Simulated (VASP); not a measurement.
OSZICAR of a VASP run on AlSb (zinc blende):

**OSZICAR**
```
       N       E                     dE             d eps       ncg     rms          rms(c)
DAV:   1     0.133708421959E+02    0.13371E+02   -0.27951E+03   320   0.722E+02
DAV:   2    -0.775869330717E+01   -0.21130E+02   -0.20583E+02   416   0.830E+01
DAV:   3    -0.827951175978E+01   -0.52082E+00   -0.52082E+00   432   0.165E+01
DAV:   4    -0.828242687643E+01   -0.29151E-02   -0.29151E-02   488   0.143E+00
DAV:   5    -0.828243656088E+01   -0.96845E-05   -0.96845E-05   416   0.794E-02    0.340E+00
DAV:   6    -0.821943233653E+01    0.63004E-01   -0.88513E-02   352   0.144E+00    0.211E+00
DAV:   7    -0.819956481771E+01    0.19868E-01   -0.88880E-02   360   0.162E+00    0.401E-01
DAV:   8    -0.820035673569E+01   -0.79192E-03   -0.64019E-03   336   0.470E-01    0.101E-01
DAV:   9    -0.820068239229E+01   -0.32566E-03   -0.58476E-04   424   0.162E-01    0.339E-02
DAV:  10    -0.820069860322E+01   -0.16211E-04   -0.22839E-05   424   0.284E-02    0.186E-02
DAV:  11    -0.820072614987E+01   -0.27547E-04   -0.51947E-05   352   0.484E-02    0.259E-03
DAV:  12    -0.820072653292E+01   -0.38305E-06   -0.43336E-07   488   0.516E-03    0.255E-03
DAV:  13    -0.820072675578E+01   -0.22287E-06   -0.75855E-08   360   0.203E-03    0.991E-04
DAV:  14    -0.820072677105E+01   -0.15270E-07   -0.14263E-08   168   0.562E-04
   1 F= -.82007268E+01 E0= -.82007268E+01  d E =-.229899E-12
```

Q: Which electronic solver shows in the log?

A: It is blocked Davidson (ALGO = Normal, or the opening steps of other solvers). The INCAR had ALGO = Normal.

Q: Can the final energy be trusted as converged?

A: Self-consistency was reached. It stopped with EDIFF = 1E-7, NELM = 100 (PBE GGA, plane waves, VASP's PBE PAW potentials (set 64)).

The compound is AlSb in the zinc blende structure. This cell is one point of a volume scan, at 0.97 of the reference volume.
